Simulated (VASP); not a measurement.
**Mn2Ga2S5: structure and properties in VASP**

What structure does Mn2Ga2S5 take at this level, and what are its properties? The steps: full relaxation (PBEsol + U), second relaxation, single point with fields (PBEsol + U), band structure (PBEsol + U), total and projected DOS (PBEsol + U) and zone-centre phonons (PBEsol + U). The start is a computed cell from the Materials Project.

Calculated with VASP 6.6.1; PBEsol, DFT+U (Mn d 3 eV), spin-polarised from a ferromagnetic start; plane waves and PAW (Mn_pv, Ga_d, S).

This is a report of a sequence of runs, with most program output left out.

**1. Set-up**

Before any relaxation, the start is as follows. Symmetry: P-3m1, No. 164, trigonal system. The conventional cell has a = 3.728 Å, b = 3.728 Å, c = 15.333 Å, α = 90.00°, β = 90.00°, γ = 120.00°. Nearest to Mn lie 6 S at 2.52 to 2.63 Å. Ga has 4 S at 2.23 to 2.38 Å nearest. S has 6 Mn at 2.63 Å nearest. S has 1 Ga at 2.23 Å and 3 Mn at 2.52 Å nearest. S has 3 Ga at 2.38 Å nearest. Farther neighbours and most contacts between anions are not listed.

Structure file:

```xyz
9
Lattice="3.7280 0.0000 0.0000 -1.8640 3.2285 0.0000 0.0000 0.0000 15.3335" Properties=species:S:1:pos:R:3 pbc="T T T"
Mn    0.0000    2.1523    6.1625
Mn    1.8640    1.0762    9.1710
Ga    0.0000    2.1523   12.7054
Ga    1.8640    1.0762    2.6281
S     0.0000    0.0000    7.6667
S     0.0000    2.1523   10.4744
S     1.8640    1.0762    4.8590
S     0.0000    2.1523    1.6237
S     1.8640    1.0762   13.7098
```

**2. Full relaxation (PBEsol + U)**

The start need not lie at this functional's minimum. ISIF = 3 frees volume, shape and positions, and EDIFFG sets the threshold on forces and stress at which the search stops. PBEsol restores the gradient expansion of exchange and is tuned for the cells of solids. A Hubbard U penalises fractional filling of the localised shell, which semilocal functionals favour.

INCAR reads:

```
SYSTEM = Mn2Ga2S5
PREC = Accurate
ENCUT = 400
EDIFF = 1E-06
NELM = 100
ISMEAR = 0
SIGMA = 0.05
LREAL = .FALSE.
ALGO = Normal
GGA = PS
NBANDS = 60
ISPIN = 2
MAGMOM = 4 4 0 0 0 0 0 0 0
LDAU = .TRUE.
LDAUTYPE = 2
LDAUL = 2 -1 -1
LDAUU = 3 0 0
LDAUJ = 0 0 0
LDAUPRINT = 1
LASPH = .TRUE.
LMAXMIX = 4
LORBIT = 11
LWAVE = .FALSE.
LCHARG = .FALSE.
KPAR = 8
IBRION = 2
NSW = 60
ISIF = 3
EDIFFG = -0.01
```

POSCAR reads:

```
Mn2Ga2S5
1.0
    3.7279544901      0.0000000000      0.0000000000
   -1.8639772451      3.2285032926      0.0000000000
    0.0000000000      0.0000000000     15.3334560000
Mn Ga S
2 2 5
Direct
    0.3333333300      0.6666666700      0.4018990000
    0.6666666700      0.3333333300      0.5981010000
    0.3333333300      0.6666666700      0.8286040000
    0.6666666700      0.3333333300      0.1713960000
    0.0000000000      0.0000000000      0.5000000000
    0.3333333300      0.6666666700      0.6831100000
    0.6666666700      0.3333333300      0.3168900000
    0.3333333300      0.6666666700      0.1058920000
    0.6666666700      0.3333333300      0.8941080000
```

KPOINTS reads:

```
Automatic mesh
0
Gamma
6 6 2
0 0 0
```

Potentials, in the order of the species: Mn_pv, Ga_d and S (PBE family, release 64).

On the command line:

```console
$ mpirun -np 8 vasp_std
```

Wall time 5.1 min (8 MPI ranks of AMD EPYC 7R13 (Zen 3), shared host); peak memory 3 GiB.

The magnetic state follows from one typed start and may not be the lowest. The gap is read on the k-mesh alone, so it is an upper bound where the band edges lie off the mesh. The bonds form layers, held to each other by dispersion, which PBEsol lacks, so the spacing between them is unreliable. Direct gaps are counted within one spin. The valence top and the conduction bottom belong to opposite spins. The PAW data sets were made with PBE, which is usual practice but a small mismatch for other functionals. The run keeps the 12 symmetry operations of its start, so it cannot find a distortion of lower symmetry.

Step by step:

```csv
step,energy less that of the first step (eV),largest force (eV/Å),pressure (GPa),volume (Å³)
1,0.0000,0.4229,-2.02,184.55
2,-0.0319,0.1805,1.06,177.74
3,-0.0399,0.1060,-0.01,179.78
4,-0.0399,0.0982,0.11,179.69
5,-0.0449,0.1080,0.15,179.46
6,-0.0465,0.1161,0.21,179.24
7,-0.0478,0.0623,-0.07,179.89
8,-0.0480,0.0446,0.02,179.73
9,-0.0480,0.0444,0.00,179.74
10,-0.0482,0.0257,-0.04,179.82
11,-0.0483,0.0160,-0.09,179.89
12,-0.0483,0.0152,0.06,179.65
13,-0.0483,0.0100,0.01,179.72
```

```csv
"conventional cell, symmetrised",before,after,change
a (Å),3.728,3.678,-1.3 %
b (Å),3.728,3.678,-1.3 %
c (Å),15.333,15.342,+0.1 %
volume (Å³/atom),20.51,19.97,-2.6 %
```

The atoms that moved most (Å, as changes of fractional coordinates times the final cell):

```csv
atom,dx,dy,dz,length
S6,0.000,0.000,0.037,0.037
S7,0.000,0.000,-0.037,0.037
Ga4,0.000,0.000,0.006,0.006
Ga3,0.000,0.000,-0.006,0.006
S8,0.000,0.000,0.006,0.006
S9,0.000,0.000,-0.006,0.006
```

Final coordinates:

```
Mn Ga S
1.0
     3.67784    0.00000    0.00000
    -1.83892    3.18511    0.00000
     0.00000    0.00000   15.34221
Mn Ga S
2 2 5
Direct
  0.33333 0.66667 0.40159
  0.66667 0.33333 0.59841
  0.33333 0.66667 0.82823
  0.66667 0.33333 0.17177
  0.00000 0.00000 0.50000
  0.33333 0.66667 0.68554
  0.66667 0.33333 0.31446
  0.33333 0.66667 0.10626
  0.66667 0.33333 0.89374
```

This step gave:

| Property | Result |
| --- | --- |
| electrons | 82 |
| bands | 60 |
| irreducible k-points | 14 |
| symmetry operations | 12 |
| free energy (TOTEN) | -51.2599 eV |
| energy at zero smearing | -51.2598 eV |
| Fermi energy | 5.365 eV |
| pressure | 0.008057 GPa |
| moment of the cell, from the last line of the log | 9.996 μB |
| metallic | no |
| valence top at k | 0, 0, 0.5 |
| conduction bottom at k | 0, 0, 0 |
| least direct gap on the k-mesh, within one spin | 0.1468 eV |
| SCF cycles over all ionic steps | 102 |
| gap on the k-mesh | 0.1025 eV |

Spin moment in the PAW sphere by atom:

```csv
atom,spin moment in the PAW sphere (μB)
Mn1,4.49
Mn2,4.49
Ga3,0.03
Ga4,0.03
S5,0.09
S6,0.05
S7,0.05
S8,0.02
S9,0.02
```

It ends with a largest force of 0.010 eV/Å and a pressure of 0.01 GPa.

**3. Second relaxation**

The basis stayed that of the start cell while the cell moved. A rerun from the cell reached resets it; the error of the finite cutoff stays.

INCAR is that of step 2.

POSCAR reads:

```
Mn2Ga2S5
1.0
    3.6778439483      0.0000000000      0.0000000000
   -1.8389219742      3.1851062904      0.0000000000
    0.0000000000      0.0000000000     15.3422073142
Mn Ga S
2 2 5
Direct
    0.3333333300      0.6666666700      0.4015852320
    0.6666666700      0.3333333300      0.5984147680
    0.3333333300      0.6666666700      0.8282288098
    0.6666666700      0.3333333300      0.1717711902
    0.0000000000      0.0000000000      0.5000000000
    0.3333333300      0.6666666700      0.6855393776
    0.6666666700      0.3333333300      0.3144606224
    0.3333333300      0.6666666700      0.1062598604
    0.6666666700      0.3333333300      0.8937401396
```

KPOINTS is that of step 2.

On the command line:

```console
$ mpirun -np 8 vasp_std
```

Run time: 6.1 min. Hardware: 8 MPI ranks; peak memory 3 GiB.

Relaxation path:

```csv
step,energy less that of the first step (eV),largest force (eV/Å),pressure (GPa),volume (Å³)
1,0.0000,0.0101,0.00,179.72
2,0.0000,0.0111,-0.02,179.73
3,-0.0001,0.0154,-0.03,179.76
4,0.0000,0.0234,-0.09,179.82
5,-0.0001,0.0176,-0.05,179.78
6,-0.0001,0.0160,-0.05,179.77
7,-0.0001,0.0114,-0.04,179.74
8,-0.0002,0.0145,-0.03,179.68
9,-0.0002,0.0212,-0.01,179.57
10,-0.0003,0.0194,0.00,179.52
11,-0.0004,0.0111,0.03,179.36
12,-0.0005,0.0322,0.08,179.06
13,-0.0006,0.0301,0.04,179.04
14,-0.0007,0.0243,0.04,179.01
15,-0.0007,0.0279,-0.03,178.94
16,-0.0007,0.0200,-0.03,178.97
17,-0.0007,0.0179,0.00,178.93
18,-0.0008,0.0153,0.03,178.80
19,-0.0008,0.0147,0.03,178.76
20,-0.0008,0.0042,0.01,178.78
```

```csv
"conventional cell, symmetrised",before,after,change
a (Å),3.678,3.678,-0.0 %
b (Å),3.678,3.678,-0.0 %
c (Å),15.342,15.262,-0.5 %
volume (Å³/atom),19.97,19.86,-0.5 %
```

The atoms that moved most (Å, as changes of fractional coordinates times the final cell):

```csv
atom,dx,dy,dz,length
S9,0.000,0.000,0.033,0.033
S8,0.000,0.000,-0.033,0.033
Ga4,0.000,0.000,-0.028,0.028
Ga3,0.000,0.000,0.028,0.028
S7,0.000,0.000,-0.016,0.016
S6,0.000,0.000,0.016,0.016
Mn1,0.000,0.000,-0.008,0.008
Mn2,0.000,0.000,0.008,0.008
```

Final coordinates:

```cif
data_structure
_symmetry_space_group_name_H-M 'P 1'
_symmetry_Int_Tables_number 1
_cell_length_a 3.6778
_cell_length_b 3.6778
_cell_length_c 15.2623
_cell_angle_alpha 90.000
_cell_angle_beta 90.000
_cell_angle_gamma 120.000
_cell_volume 178.78
loop_
_atom_site_label
_atom_site_type_symbol
_atom_site_fract_x
_atom_site_fract_y
_atom_site_fract_z
_atom_site_occupancy
Mn1 Mn 0.33333 0.66667 0.40106 1
Mn2 Mn 0.66667 0.33333 0.59894 1
Ga3 Ga 0.33333 0.66667 0.83005 1
Ga4 Ga 0.66667 0.33333 0.16995 1
S5 S 0.00000 0.00000 0.50000 1
S6 S 0.33333 0.66667 0.68659 1
S7 S 0.66667 0.33333 0.31341 1
S8 S 0.33333 0.66667 0.10410 1
S9 S 0.66667 0.33333 0.89590 1
```

Numbers from this step:

```yaml
free_energy_toten: -51.2502 eV
energy_at_zero_smearing: -51.2501 eV
fermi_energy: 5.415 eV
pressure: 0.01441 GPa
least_direct_gap_on_the_k_mesh_within_one_spin: 0.1453 eV
scf_cycles_over_all_ionic_steps: 133
gap_on_the_k_mesh: 0.1006 eV
```

It ends with a largest force of 0.004 eV/Å and a pressure of 0.01 GPa.

**4. Single point with fields (PBEsol + U)**

The relaxed cell gets a fresh self-consistent run, on a basis set for its own volume, to fix the density and to check the remaining stress.

INCAR: that of step 3 with these lines changed.

```diff
@@ -23,7 +23,5 @@
 LWAVE = .FALSE.
-LCHARG = .FALSE.
-KPAR = 8
-IBRION = 2
-NSW = 60
-ISIF = 3
-EDIFFG = -0.01
+LCHARG = .TRUE.
+ISIF = 2
+LELF = .TRUE.
+LVHAR = .TRUE.
```

POSCAR reads:

```
Mn2Ga2S5
1.0
    3.6777737886      0.0000000000      0.0000000000
   -1.8388868943      3.1850455303      0.0000000000
    0.0000000000      0.0000000000     15.2622548841
Mn Ga S
2 2 5
Direct
    0.3333333300      0.6666666700      0.4010638604
    0.6666666700      0.3333333300      0.5989361396
    0.3333333300      0.6666666700      0.8300474443
    0.6666666700      0.3333333300      0.1699525557
    0.0000000000      0.0000000000      0.5000000000
    0.3333333300      0.6666666700      0.6865869168
    0.6666666700      0.3333333300      0.3134130832
    0.3333333300      0.6666666700      0.1040994501
    0.6666666700      0.3333333300      0.8959005499
```

KPOINTS is that of step 3.

On the command line:

```console
$ mpirun -np 8 vasp_std
```

Elapsed: 40 s, on 8 MPI ranks; peak memory 1.1 GiB; 5.2 min of CPU time.

With spin, VASP writes an ELF for each channel.

Numbers from this step:

```
SCF cycles              : 19
bands                   : 64
free energy (TOTEN)     : -51.2484 eV
energy at zero smearing : -51.2483 eV
pressure                : 0.01741 GPa
gap on the k-mesh       : 0.1008 eV
```

Valence electrons inside each PAW sphere by angular momentum. Sphere charges, by row:

```csv
atom,s (e),p (e),d (e),tot (e)
Mn1,0.233,6.195,4.909,11.34
Mn2,0.233,6.195,4.909,11.34
Ga3,0.832,0.77,10.06,11.66
Ga4,0.832,0.77,10.06,11.66
S5,1.319,2.422,0,3.74
S6,1.32,2.435,0,3.755
S7,1.32,2.435,0,3.755
S8,1.338,2.355,0,3.692
S9,1.338,2.355,0,3.692
```

Spin density in the ac plane at fractional y = 0.333, with atoms of Mn and Ga and S within 0.2 Å of it.

Ten even steps from '0' (0.0 e/Å³) to '9' (5.9 e/Å³), each cell a mean:
```
00000000000000
00000000000000
00000000000000
00000000000000
00000000000000
00000000000000
00000000000000
00000000000000
00000000122100
00000002698310
00000000121000
00000000000000
00000000000000
00000000000000
00000000000000
00000000000000
00000000000000
00000000000000
00000000000000
00000000000000
00000000000000
00000000000000
00000000000000
00000000000000
```
Columns run along a (3.7 Å), rows up along c (15.3 Å). Atoms in or near the plane, at fractional coordinates: Mn at (0.67, 0.60), Ga at (0.67, 0.17), S at (0.67, 0.31), S at (0.67, 0.90).

Electrostatic potential energy in the ac plane at fractional y = 0.333, with atoms of Mn and Ga and S within 0.2 Å of it. With pseudopotentials it is smooth inside the atoms' cores, unlike the true potential.

Ten even steps from '0' (-69 eV) to '9' (4 eV), each cell a mean:
```
99999999999999
99999986322479
99999972000158
99889987545789
99889999999999
99999999999999
99999999999999
99999999999999
99999986545679
99999864222358
99999987555689
99999999999999
99999999999999
99999999999999
99889999999999
99999986322479
99999972000158
99999997555789
99999988666789
99999874322468
99999976434578
99999999888899
99999999999999
99999999999999
```
Columns run along a (3.7 Å; values clipped at the 3rd and 97th percentile), rows up along c (15.3 Å). Atoms in or near the plane, at fractional coordinates: Mn at (0.67, 0.60), Ga at (0.67, 0.17), S at (0.67, 0.31), S at (0.67, 0.90).

ELF of up spins in the ac plane at fractional y = 0.333, with atoms of Mn and Ga and S within 0.2 Å of it. It is the smooth field of the valence electrons, not physical close to the nuclei.

Values, 24 rows by 14 columns, each cell a mean:
```
0.14 0.04 0.02 0.03 0.09 0.28 0.53 0.72 0.83 0.86 0.85 0.77 0.61 0.39
0.46 0.18 0.07 0.11 0.34 0.66 0.83 0.87 0.87 0.84 0.85 0.88 0.86 0.76
0.56 0.30 0.17 0.23 0.45 0.71 0.83 0.80 0.60 0.40 0.49 0.74 0.83 0.79
0.40 0.25 0.21 0.23 0.33 0.54 0.73 0.79 0.77 0.74 0.76 0.79 0.76 0.65
0.22 0.21 0.22 0.22 0.22 0.24 0.30 0.36 0.41 0.43 0.42 0.38 0.32 0.26
0.25 0.33 0.37 0.35 0.29 0.19 0.10 0.06 0.04 0.04 0.04 0.04 0.07 0.14
0.56 0.65 0.68 0.66 0.59 0.45 0.25 0.13 0.07 0.05 0.05 0.09 0.18 0.36
0.65 0.76 0.79 0.78 0.70 0.51 0.28 0.17 0.14 0.15 0.14 0.15 0.21 0.39
0.30 0.43 0.50 0.47 0.36 0.23 0.19 0.24 0.26 0.24 0.25 0.26 0.21 0.18
0.14 0.13 0.13 0.13 0.13 0.16 0.26 0.28 0.12 0.02 0.05 0.23 0.29 0.20
0.26 0.36 0.42 0.39 0.30 0.19 0.18 0.24 0.26 0.25 0.26 0.26 0.21 0.18
0.57 0.68 0.73 0.71 0.63 0.45 0.24 0.15 0.13 0.13 0.13 0.14 0.21 0.36
0.49 0.56 0.59 0.57 0.52 0.40 0.23 0.12 0.06 0.05 0.05 0.10 0.19 0.33
0.18 0.19 0.20 0.20 0.19 0.16 0.12 0.08 0.06 0.06 0.06 0.07 0.11 0.15
0.14 0.15 0.16 0.16 0.15 0.17 0.27 0.39 0.47 0.50 0.49 0.43 0.32 0.20
0.34 0.17 0.13 0.15 0.26 0.53 0.77 0.83 0.77 0.68 0.72 0.82 0.81 0.66
0.57 0.25 0.10 0.17 0.44 0.74 0.85 0.82 0.60 0.38 0.48 0.76 0.85 0.82
0.38 0.15 0.05 0.09 0.28 0.54 0.70 0.76 0.77 0.76 0.76 0.77 0.73 0.63
0.17 0.08 0.05 0.06 0.13 0.25 0.35 0.40 0.43 0.44 0.43 0.42 0.37 0.30
0.27 0.29 0.28 0.29 0.29 0.26 0.27 0.19 0.08 0.10 0.07 0.14 0.25 0.26
0.54 0.61 0.62 0.62 0.58 0.44 0.32 0.24 0.15 0.11 0.12 0.20 0.29 0.36
0.63 0.69 0.71 0.70 0.66 0.54 0.36 0.24 0.20 0.19 0.19 0.21 0.30 0.46
0.48 0.60 0.65 0.62 0.53 0.36 0.19 0.10 0.06 0.05 0.05 0.07 0.13 0.27
0.09 0.15 0.20 0.18 0.12 0.06 0.04 0.07 0.12 0.15 0.14 0.09 0.05 0.04
```
Columns run along a (3.7 Å), rows up along c (15.3 Å). Atoms in or near the plane, at fractional coordinates: Mn at (0.67, 0.60), Ga at (0.67, 0.17), S at (0.67, 0.31), S at (0.67, 0.90).

In this run the pressure is 0.02 GPa, small enough to go on.

**5. Band structure (PBEsol + U)**

Levels along the symmetry lines show where the bands peak and cross; KPOINTS_OPT computes them in the converged potential.

INCAR: that of step 4 with these lines changed.

```diff
@@ -10,5 +10,5 @@
 GGA = PS
-NBANDS = 60
+NBANDS = 74
 ISPIN = 2
-MAGMOM = 4 4 0 0 0 0 0 0 0
+MAGMOM = 4.485 4.485 0.026 0.026 0.087 0.048 0.048 0.018 0.018
 LDAU = .TRUE.
@@ -23,5 +23,3 @@
 LWAVE = .FALSE.
-LCHARG = .TRUE.
-ISIF = 2
-LELF = .TRUE.
-LVHAR = .TRUE.
+LCHARG = .FALSE.
+KPAR = 8
```

POSCAR is that of step 4.

KPOINTS is that of step 4.

KPOINTS_OPT reads:

```
Line mode
12
Line-mode
Reciprocal
  0.00000000   0.00000000   0.00000000 GAMMA
  0.50000000   0.00000000   0.00000000 M

  0.50000000   0.00000000   0.00000000 M
  0.33333333   0.33333333   0.00000000 K

  0.33333333   0.33333333   0.00000000 K
  0.00000000   0.00000000   0.00000000 GAMMA

  0.00000000   0.00000000   0.00000000 GAMMA
  0.00000000   0.00000000   0.50000000 A

  0.00000000   0.00000000   0.50000000 A
  0.50000000   0.00000000   0.50000000 L

  0.50000000   0.00000000   0.50000000 L
  0.33333333   0.33333333   0.50000000 H

  0.33333333   0.33333333   0.50000000 H
  0.00000000   0.00000000   0.50000000 A

  0.50000000   0.00000000   0.50000000 L
  0.50000000   0.00000000   0.00000000 M

  0.33333333   0.33333333   0.00000000 K
  0.33333333   0.33333333   0.50000000 H
```

On the command line:

```console
$ mpirun -np 8 vasp_std
```

Run time: 3.2 min. Hardware: 8 MPI ranks; peak memory 4.1 GiB; 25 min of CPU time.

Spin-orbit coupling is off here; it would split degenerate levels.

Numbers from this step:

| Quantity | Value |
| --- | --- |
| bands | 74 |
| pressure | 0.01682 GPa |
| least gap on mesh and path | 0.1007 eV |
| least direct gap on mesh and path | 0.1453 eV |

Spin up. Electronic bands along the path, in eV, zero at the valence-band top; v1 is the highest filled band, c1 the lowest empty one:

```csv
point,v4,v3,v2,v1,c1,c2,c3,c4
Γ,-0.73,-0.73,0.00,0.00,0.15,0.65,2.86,3.48
0.55 of the way,-1.81,-1.30,-1.15,-0.12,1.26,1.41,2.53,3.10
M,-2.55,-1.47,-0.77,-0.11,0.66,1.07,1.55,2.29
0.45 of the way,-2.31,-2.10,-0.90,-0.62,1.46,2.09,2.15,2.48
K,-2.12,-2.12,-2.11,-0.71,2.28,2.28,2.30,3.34
0.55 of the way,-2.02,-1.07,-0.96,-0.66,1.97,2.05,2.87,3.26
Γ,-0.73,-0.73,0.00,0.00,0.15,0.65,2.86,3.48
0.55 of the way,-0.72,-0.72,0.00,0.00,0.26,0.62,2.81,3.52
A,-0.72,-0.72,0.00,0.00,0.37,0.57,2.78,3.56
0.55 of the way,-1.77,-1.31,-1.16,-0.12,1.18,1.47,2.67,2.94
L,-2.49,-1.48,-0.86,-0.10,0.90,0.91,1.51,2.23
0.45 of the way,-2.28,-2.17,-0.87,-0.66,1.68,1.82,1.99,2.55
H,-2.08,-2.05,-2.05,-0.75,2.17,2.17,2.62,2.93
0.55 of the way,-1.85,-1.08,-0.95,-0.71,1.91,2.09,2.97,3.17
A,-0.72,-0.72,0.00,0.00,0.37,0.57,2.78,3.56
jump to L,-2.49,-1.48,-0.86,-0.10,0.90,0.91,1.51,2.23
0.55 of the way,-2.52,-1.48,-0.81,-0.11,0.74,1.02,1.54,2.26
M,-2.55,-1.47,-0.77,-0.11,0.66,1.07,1.55,2.29
jump to K,-2.12,-2.12,-2.11,-0.71,2.28,2.28,2.30,3.34
0.55 of the way,-2.09,-2.08,-2.08,-0.73,2.22,2.22,2.44,3.15
H,-2.08,-2.05,-2.05,-0.75,2.17,2.17,2.62,2.93
```

Of the projections kept (Mn, Ga, S), the largest for each band there; the rest of the weight can lie on other orbitals:

```csv
point,v4,v3,v2,v1,c1,c2,c3,c4
Γ,S 0.70,S 0.70,S 0.58,S 0.58,Ga 0.49,Ga 0.54,S 0.46,S 0.49
M,Mn 0.70,S 0.61,Mn 0.46,S 0.58,Ga 0.61,Ga 0.59,Mn 0.43,S 0.47
K,Mn 0.62,Mn 0.62,Mn 0.66,S 0.52,S 0.47,S 0.47,Ga 0.57,S 0.51
Γ,S 0.70,S 0.70,S 0.58,S 0.58,Ga 0.49,Ga 0.54,S 0.46,S 0.49
A,S 0.71,S 0.71,S 0.58,S 0.58,Ga 0.51,Ga 0.51,S 0.49,S 0.55
L,Mn 0.69,S 0.61,Mn 0.46,S 0.58,Ga 0.63,Ga 0.54,Mn 0.36,S 0.47
```

Spin down. Electronic bands along the path, in eV, zero at the valence-band top; v1 is the highest filled band, c1 the lowest empty one:

```csv
point,v4,v3,v2,v1,c1,c2,c3,c4
Γ,-1.92,-1.89,-1.18,-1.18,0.10,0.63,1.97,1.97
0.55 of the way,-2.65,-2.43,-2.18,-1.93,1.06,1.26,1.38,2.31
M,-2.73,-2.71,-2.36,-2.36,0.38,0.95,1.09,1.90
0.45 of the way,-3.28,-2.87,-2.68,-2.61,0.99,1.83,1.86,2.16
K,-3.72,-3.04,-3.04,-2.70,1.91,1.91,2.04,2.46
0.55 of the way,-2.79,-2.33,-2.31,-2.02,1.50,1.64,2.01,2.28
Γ,-1.92,-1.89,-1.18,-1.18,0.10,0.63,1.97,1.97
0.55 of the way,-1.92,-1.92,-1.18,-1.18,0.23,0.59,1.97,1.97
A,-1.91,-1.91,-1.18,-1.18,0.35,0.53,1.97,1.97
0.55 of the way,-2.66,-2.37,-2.17,-1.93,1.07,1.15,1.53,2.19
L,-2.72,-2.62,-2.38,-2.34,0.60,0.68,1.03,2.06
0.45 of the way,-3.25,-2.75,-2.69,-2.62,1.10,1.45,2.01,2.23
H,-3.79,-2.95,-2.95,-2.71,1.83,1.83,2.12,2.36
0.55 of the way,-2.61,-2.30,-2.29,-2.07,1.51,1.59,2.04,2.31
A,-1.91,-1.91,-1.18,-1.18,0.35,0.53,1.97,1.97
jump to L,-2.72,-2.62,-2.38,-2.34,0.60,0.68,1.03,2.06
0.55 of the way,-2.73,-2.67,-2.37,-2.35,0.44,0.87,1.06,1.97
M,-2.73,-2.71,-2.36,-2.36,0.38,0.95,1.09,1.90
jump to K,-3.72,-3.04,-3.04,-2.70,1.91,1.91,2.04,2.46
0.55 of the way,-3.81,-2.99,-2.99,-2.71,1.86,1.86,2.08,2.40
H,-3.79,-2.95,-2.95,-2.71,1.83,1.83,2.12,2.36
```

Of the projections kept (Mn, Ga, S), the largest for each band there; the rest of the weight can lie on other orbitals:

```csv
point,v4,v3,v2,v1,c1,c2,c3,c4
Γ,S 0.77,S 0.88,S 0.95,S 0.95,Ga 0.50,Ga 0.53,Mn 1.00,Mn 1.00
M,S 0.82,S 0.81,S 0.82,S 0.78,Mn 0.40,Ga 0.61,Mn 0.54,Mn 0.68
K,S 0.74,S 0.86,S 0.86,S 0.75,Mn 0.44,Mn 0.44,Mn 0.50,Mn 0.94
Γ,S 0.77,S 0.88,S 0.95,S 0.95,Ga 0.50,Ga 0.53,Mn 1.00,Mn 1.00
A,S 0.77,S 0.77,S 0.95,S 0.95,Ga 0.50,Ga 0.50,Mn 1.00,Mn 1.00
L,S 0.82,S 0.83,S 0.82,S 0.79,Mn 0.65,Ga 0.60,Ga 0.53,Mn 0.72
```

The path finds the gap of the mesh within 0.02 eV, so the mesh comes close to both band edges.

(Part 1 of 2 ends here.)

[Lines on the potential files, build, host, timing and source positions are cut from VASP's logs without a mark.]

[Logs are printed without paths, hosts, clocks, repeated set-up lines and the standing remarks that a program may print on its own settings, such as how far it seeks lower states.]

[Hosts, paths, dates, database ids (printed as entryN), source tags and the programs' standing remarks are cut or masked in the printed files.]

[A measured line is paired with the nearest computed mode of its activity, which favours agreement.]

[In band tables of VASP the shares of atoms and orbitals are scaled to a sum of 1 inside the atoms' spheres.]
